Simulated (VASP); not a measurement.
VASP ran on this input.

**INCAR**
```
SYSTEM = Pb
PREC = Accurate
ENCUT = 400
EDIFF = 1E-6
NELM = 25
ALGO = VeryFast
LREAL = .FALSE.
LASPH = .TRUE.
ISMEAR = 1
SIGMA = 0.1
GGA = PE
LMAXMIX = 4
LWAVE = .FALSE.
LCHARG = .FALSE.
ISIF = 2
HFSCREEN = 0.2
AEXX = 0.25
LHFCALC = .TRUE.
PRECFOCK = Fast
ISYM = 3
```

POSCAR:
```
Pb
1
    0.0000000000     2.5245000000     2.5245000000
    2.5245000000     0.0000000000     2.5245000000
    2.5245000000     2.5245000000     0.0000000000
Pb
1
Direct
  0.0000000000   0.0000000000   0.0000000000
```

### KPOINTS
```
Automatic mesh
0
Gamma
2 2 2
0 0 0
```

POTCAR, in this order: Pb_d (PBE.64 set). Program: vasp_std.

The run wrote:

File standard output:
```
 POSCAR found type information on POSCAR Pb
 POSCAR found :  1 types and       1 ions
 Reading from existing POTCAR
 Reading from existing POTCAR
 LDA part: xc-table for (Slater+PW92), standard interpolation
 POSCAR, INCAR and KPOINTS ok, starting setup
 WAVECAR not read
 entering main loop
       N       E                     dE             d eps       ncg     rms          rms(c)
RMM:   1    -0.240243358492E+04   -0.24024E+04   -0.52363E+03    33   0.113E+03
RMM:   2    -0.251996398600E+04   -0.11753E+03   -0.16477E+03    33   0.315E+02
RMM:   3    -0.251065817463E+04    0.93058E+01   -0.18170E+02    33   0.181E+02
RMM:   4    -0.251226902331E+04   -0.16108E+01   -0.26102E+01    33   0.862E+01
RMM:   5    -0.251274080851E+04   -0.47179E+00   -0.11757E+01    33   0.451E+01
RMM:   6    -0.251312448492E+04   -0.38368E+00   -0.33006E+01    33   0.358E+01
RMM:   7    -0.251334127406E+04   -0.21679E+00   -0.34293E+01    33   0.280E+01
RMM:   8    -0.251478475535E+04   -0.14435E+01   -0.43133E+01    33   0.256E+01
RMM:   9    -0.251247778612E+04    0.23070E+01   -0.89306E+01    96   0.550E+01
RMM:  10    -0.251227436996E+04    0.20342E+00   -0.42731E-01    96   0.575E+00
RMM:  11    -0.251227435316E+04    0.16803E-04   -0.32804E-01    96   0.434E+00
RMM:  12    -0.251227233646E+04    0.20167E-02   -0.33371E-01    97   0.375E+00    0.356E+00
RMM:  13     0.538189826533E+02    0.25661E+04   -0.25004E+01   132   0.878E+01    0.312E+00
RMM:  14     0.529072926849E+02   -0.91169E+00   -0.12345E+00    98   0.112E+01    0.118E+00
RMM:  15     0.532421301907E+02    0.33484E+00   -0.56081E-01    92   0.745E+00    0.400E-01
RMM:  16     0.533570608430E+02    0.11493E+00   -0.42516E-01    98   0.527E+00    0.157E-01
RMM:  17     0.533941814395E+02    0.37121E-01   -0.41551E-01   100   0.472E+00    0.772E-02
RMM:  18     0.534089468476E+02    0.14765E-01   -0.41119E-01   100   0.464E+00    0.515E-02
RMM:  19     0.534136725763E+02    0.47257E-02   -0.40848E-01   105   0.451E+00    0.374E-02
RMM:  20     0.534157326921E+02    0.20601E-02   -0.40782E-01   111   0.452E+00    0.280E-02
RMM:  21     0.534159293007E+02    0.19661E-03   -0.40516E-01   111   0.457E+00    0.218E-02
RMM:  22     0.534167011604E+02    0.77186E-03   -0.40402E-01   108   0.456E+00    0.180E-02
RMM:  23     0.534165567512E+02   -0.14441E-03   -0.40296E-01   104   0.460E+00    0.142E-02
RMM:  24     0.534169719341E+02    0.41518E-03   -0.40242E-01   106   0.461E+00    0.120E-02
RMM:  25     0.534169651429E+02   -0.67911E-05   -0.40137E-01   106   0.464E+00

 -----------------------------------------------------------------------------
|                                                                             |
|           W    W    AA    RRRRR   N    N  II  N    N   GGGG   !!!           |
|           W    W   A  A   R    R  NN   N  II  NN   N  G    G  !!!           |
|           W    W  A    A  R    R  N N  N  II  N N  N  G       !!!           |
|           W WW W  AAAAAA  RRRRR   N  N N  II  N  N N  G  GGG   !            |
|           WW  WW  A    A  R   R   N   NN  II  N   NN  G    G                |
|           W    W  A    A  R    R  N    N  II  N    N   GGGG   !!!           |
|                                                                             |
|     The electronic self-consistency was not achieved in the given           |
|     number of steps (NELM). The forces and other quantities evaluated       |
|     might not be reliable so examine the results carefully. If you find     |
|     spurious results, we suggest increasing NELM, if you were close to      |
|     convergence or switching to a different ALGO or adjusting the           |
|     density mixing parameters otherwise.                                    |
|                                                                             |
 -----------------------------------------------------------------------------

   1 F= 0.53416965E+02 E0= 0.53420571E+02  d E =-.108181E-01
```

OUTCAR:
```
------------------------ aborting loop EDIFF was not reached (unconverged)  ----------------------------
  FORCE on cell =-STRESS in cart. coord.  units (eV):
  Direction    XX          YY          ZZ          XY          YZ          ZX
  --------------------------------------------------------------------------------------
  Total     -104.5031469   -104.5031469   -104.5031469     -0.0000000      0.0000000     -0.0000000
  in kB    -5203.3594735  -5203.3594735  -5203.3594735     -0.0000000      0.0000000     -0.0000000
  external PRESSURE =   -5203.3594735 kB  Pullay stress =       0.0000000 kB
  volume of cell :       32.18
      direct lattice vectors                 reciprocal lattice vectors
     0.000000000  2.524500000  2.524500000    -0.198059022  0.198059022  0.198059022
     2.524500000  0.000000000  2.524500000     0.198059022 -0.198059022  0.198059022
     2.524500000  2.524500000  0.000000000     0.198059022  0.198059022 -0.198059022
 POSITION                                       TOTAL-FORCE (eV/Angst)
 -----------------------------------------------------------------------------------
      0.00000      0.00000      0.00000         0.000000      0.000000      0.000000
 -----------------------------------------------------------------------------------
    total drift:                                0.005297     -0.000345     -0.001153
  FREE ENERGIE OF THE ION-ELECTRON SYSTEM (eV)
  ---------------------------------------------------
  free  energy   TOTEN  =        53.4169651429 eV

  energy  without entropy=       53.4277832433  energy(sigma->0) =       53.42057118

  exchange ACFDT corr.  =        -0.10594242  see jH, gK, PRB 81, 115126
```
(Selected blocks of OUTCAR.)

Task: From input and log, find the fault in this run and mend it.

Result: The cause: a hybrid functional was run with ALGO = VeryFast. The run did not converge; its last values are not results. Against the sound run, the energy per atom (σ→0) increases by 59.495 eV/atom; the pressure falls by 508.80 GPa. To mend it, set ALGO = Normal and raise NELM to 100: the mended run took 51 steps, more than the 25 allowed here.

The mended run (HSE06 screened hybrid, plane waves, VASP's PBE PAW potentials (set 64)) converges, and its OSZICAR ends with
```
   1 F= -.60770422E+01 E0= -.60739442E+01  d E =-.929410E-02
```

The crystal is Pb in the fcc structure. The 2×2×2 k-mesh, kept in both runs, is far too coarse for a metal, so the mended energy is converged in the electronic steps only, not in k-points. The cell was not relaxed at this level.
